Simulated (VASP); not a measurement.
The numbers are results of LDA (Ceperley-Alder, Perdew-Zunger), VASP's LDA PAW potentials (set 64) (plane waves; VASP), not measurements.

Input for VASP

File POSCAR:
```
Co
1
    2.4251947113    -0.0000000000    -0.0000000000
   -1.2125973556     2.1002804194     0.0000000000
   -0.0000000000     0.0000000000     3.9098073049
Co
2
Direct
  0.3333330000   0.6666670000   0.2500000000
  0.6666670000   0.3333330000   0.7500000000
```

### INCAR
```
SYSTEM = Co
PREC = Accurate
ENCUT = 400
EDIFF = 1E-6
NELM = 100
ALGO = Normal
LREAL = .FALSE.
LASPH = .TRUE.
ISMEAR = 1
SIGMA = 0.1
LMAXMIX = 4
ISPIN = 2
LORBIT = 10
LWAVE = .FALSE.
LCHARG = .FALSE.
IBRION = 2
ISIF = 3
NSW = 60
EDIFFG = -0.01
```

KPOINTS:
```
Automatic
0
G
15 15 9
```

POTCAR, in this order: Co (LDA.64 set). Program: vasp_std. The INCAR's line for the spin-polarised start is left out here.

Output of the run:

OSZICAR:
```
       N       E                     dE             d eps       ncg     rms          rms(c)
DAV:   1     0.677633274583E+02    0.67763E+02   -0.69716E+03  8324   0.135E+03
DAV:   2    -0.167760633377E+02   -0.84539E+02   -0.78196E+02  8114   0.242E+02
DAV:   3    -0.186286653702E+02   -0.18526E+01   -0.18016E+01  9787   0.497E+01
DAV:   4    -0.186601748701E+02   -0.31509E-01   -0.31502E-01 11820   0.494E+00
DAV:   5    -0.186604093811E+02   -0.23451E-03   -0.23451E-03 10062   0.407E-01    0.164E+01
DAV:   6    -0.166355502684E+02    0.20249E+01   -0.13024E+01  8870   0.768E+01    0.752E+00
DAV:   7    -0.162872254782E+02    0.34832E+00   -0.17540E+00  9318   0.267E+01    0.391E+00
DAV:   8    -0.162670781473E+02    0.20147E-01   -0.15084E-02 11604   0.137E+00    0.216E+00
DAV:   9    -0.162512388449E+02    0.15839E-01   -0.33411E-03 12368   0.878E-01    0.679E-01
DAV:  10    -0.162515122898E+02   -0.27344E-03   -0.23440E-04 10986   0.217E-01    0.483E-01
DAV:  11    -0.162519369068E+02   -0.42462E-03   -0.42719E-04  9970   0.358E-01    0.702E-02
DAV:  12    -0.162519421171E+02   -0.52103E-05   -0.23814E-05 10242   0.578E-02    0.199E-02
DAV:  13    -0.162519391089E+02    0.30082E-05   -0.20682E-06  6046   0.240E-02    0.110E-02
DAV:  14    -0.162519402752E+02   -0.11663E-05   -0.59747E-07  5198   0.128E-02    0.638E-03
DAV:  15    -0.162519400316E+02    0.24357E-06   -0.18265E-07  4505   0.771E-03
   1 F= -.16251940E+02 E0= -.16251695E+02  d E =-.162519E+02  mag=     2.9779
       N       E                     dE             d eps       ncg     rms          rms(c)
DAV:   1    -0.162530385209E+02   -0.10982E-02   -0.13414E-02  8191   0.221E+00    0.273E-01
DAV:   2    -0.162521463002E+02    0.89222E-03   -0.48047E-03  8856   0.147E+00    0.162E-01
DAV:   3    -0.162519569127E+02    0.18939E-03   -0.53624E-04  8849   0.486E-01    0.742E-02
DAV:   4    -0.162519399931E+02    0.16920E-04   -0.67857E-06 10213   0.324E-02    0.263E-02
DAV:   5    -0.162519253303E+02    0.14663E-04   -0.25427E-06  8496   0.247E-02    0.465E-03
DAV:   6    -0.162519254036E+02   -0.73320E-07   -0.10506E-06  5540   0.113E-02
   2 F= -.16251925E+02 E0= -.16251701E+02  d E =0.146281E-04  mag=     2.9711
       N       E                     dE             d eps       ncg     rms          rms(c)
DAV:   1    -0.162523599177E+02   -0.43459E-03   -0.48740E-03  8184   0.133E+00    0.164E-01
DAV:   2    -0.162520347464E+02    0.32517E-03   -0.17443E-03  8842   0.886E-01    0.975E-02
DAV:   3    -0.162519671119E+02    0.67635E-04   -0.19380E-04  8828   0.292E-01    0.449E-02
DAV:   4    -0.162519607361E+02    0.63758E-05   -0.23421E-06  8441   0.193E-02    0.160E-02
DAV:   5    -0.162519549423E+02    0.57939E-05   -0.83853E-07  4603   0.154E-02    0.286E-03
DAV:   6    -0.162519550093E+02   -0.67084E-07   -0.52558E-07  4211   0.918E-03
   3 F= -.16251955E+02 E0= -.16251718E+02  d E =-.149777E-04  mag=     2.9751
```

**OUTCAR**
```
------------------------ aborting loop because EDIFF is reached ----------------------------------------
  FORCE on cell =-STRESS in cart. coord.  units (eV):
  Direction    XX          YY          ZZ          XY          YZ          ZX
  --------------------------------------------------------------------------------------
  Total        0.0072269      0.0072269     -0.0000752      0.0000000      0.0000000      0.0000000
  in kB        0.5819376      0.5819377     -0.0060527      0.0000000      0.0000000      0.0000000
  external PRESSURE =       0.3859409 kB  Pullay stress =       0.0000000 kB
  volume of cell :       19.90
      direct lattice vectors                 reciprocal lattice vectors
     2.424529494 -0.000000000  0.000000000     0.412451159  0.238128766  0.000000000
    -1.212264747  2.099704324 -0.000000000     0.000000000  0.476257532  0.000000000
    -0.000000000  0.000000000  3.908391386     0.000000000  0.000000000  0.255859739
 POSITION                                       TOTAL-FORCE (eV/Angst)
 -----------------------------------------------------------------------------------
     -0.00000      1.39980      0.97710        -0.000000      0.000000      0.000000
      1.21227      0.69990      2.93129         0.000000     -0.000000      0.000000
 -----------------------------------------------------------------------------------
    total drift:                               -0.000016      0.000009     -0.000041
  FREE ENERGIE OF THE ION-ELECTRON SYSTEM (eV)
  ---------------------------------------------------
  free  energy   TOTEN  =       -16.2519550093 eV

  energy  without entropy=      -16.2512447451  energy(sigma->0) =      -16.25171825

 total charge

# of ion       s       p       d       tot
------------------------------------------
    1        0.526   0.595   7.340   8.462
    2        0.526   0.595   7.340   8.462
--------------------------------------------------
tot          1.053   1.190  14.681  16.923

 magnetization (x)

# of ion       s       p       d       tot
------------------------------------------
    1       -0.013  -0.037   1.530   1.479
    2       -0.013  -0.037   1.530   1.479
--------------------------------------------------
tot         -0.026  -0.075   3.059   2.959

 reached required accuracy - stopping structural energy minimisation
```
(Selected blocks of OUTCAR.)

CONTCAR:
```
Co
   1.00000000000000
     2.4245294937037074   -0.0000000000000158    0.0000000000000000
    -1.2122647468018812    2.0997043239059874   -0.0000000000000000
    -0.0000000000000000    0.0000000000000000    3.9083913856325179
  Co
     2
Direct
     0.3333330000000032    0.6666669999999968    0.2500000000000000
     0.6666669999999968    0.3333330000000032    0.7500000000000000
```

The run has a spin-polarised start.

The structure comes from a computed database's Co entry (P6_3/mmc); how it stands against other phases isn't given here. This run relaxes it. Symmetry was kept, so distortions that lower it aren't found. The start is the result of an earlier pass.
